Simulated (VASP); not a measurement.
A convergence study with VASP on Be (hcp): one setting is varied, all else stays as given below, so the limit is that of these other settings. The cell's lengths are 1 % over those of the tabulated start and one atom is moved, so it is off equilibrium.

```xyz
2
Lattice="1.1564 -2.0030 0.0000 1.1564 2.0030 0.0000 0.0000 0.0000 3.6158" Properties=species:S:1:pos:R:3 pbc="T T T"
Be     1.1565     0.6677     0.9040
Be     1.2171    -0.6677     2.7119
```

Calculation: PBE GGA, VASP's PBE PAW potentials (set 64) (plane waves; VASP 6.6.1). The tightest run used: 1000 eV cut-off, 20×20×11 Γ-centred mesh, first-order Methfessel-Paxton smearing of 0.10 eV, potentials Be.

The reference is ENCUT = 1000, which took about 2 core-minutes. The timings are rough (shared machines, no repeats); factors under 2 mean little.

Task: Of the settings ENCUT = 150; ENCUT = 200; ENCUT = 250; ENCUT = 300; ENCUT = 350; ENCUT = 400; ENCUT = 450; ENCUT = 500; ENCUT = 550; ENCUT = 600; ENCUT = 650; ENCUT = 700; ENCUT = 750; ENCUT = 800; ENCUT = 850; ENCUT = 1000, which is the lowest that keeps the difference from the reference in the stress, largest component (GPa) within 0.2 from there on, and what does it cost?

Result: ENCUT = 250; its cost over the reference is about 1/7.
```
setting       difference in the stress, largest component (GPa)  cost over the reference
------------  -------------------------------------------------  -----------------------
ENCUT = 150                                                4.20               about 1/10
ENCUT = 200                                                1.81                about 1/8
ENCUT = 250                                                0.09                about 1/7
ENCUT = 300                                                0.07                about 1/5
ENCUT = 350                                                0.03                about 1/4
ENCUT = 400                                                0.01                about 1/4
ENCUT = 450                                                0.01                about 1/3
ENCUT = 500                                                0.01                about 1/2
ENCUT = 550                                                0.02                about 1/2
ENCUT = 600                                                0.02                about 1/2
ENCUT = 650                                                0.01     within a factor of 2
ENCUT = 700                                                0.01     within a factor of 2
ENCUT = 750                                                0.01     within a factor of 2
ENCUT = 800                                                0.01     within a factor of 2
ENCUT = 850                                                0.01     within a factor of 2
ENCUT = 1000                                               0.00                reference
```

Left out are rungs that failed or repeat a setting and relaxations that didn't move; long series are thinned to 24 rows.

The compound is Be in the hcp structure. The cell was not relaxed at this level, it is distorted from the ideal structure.
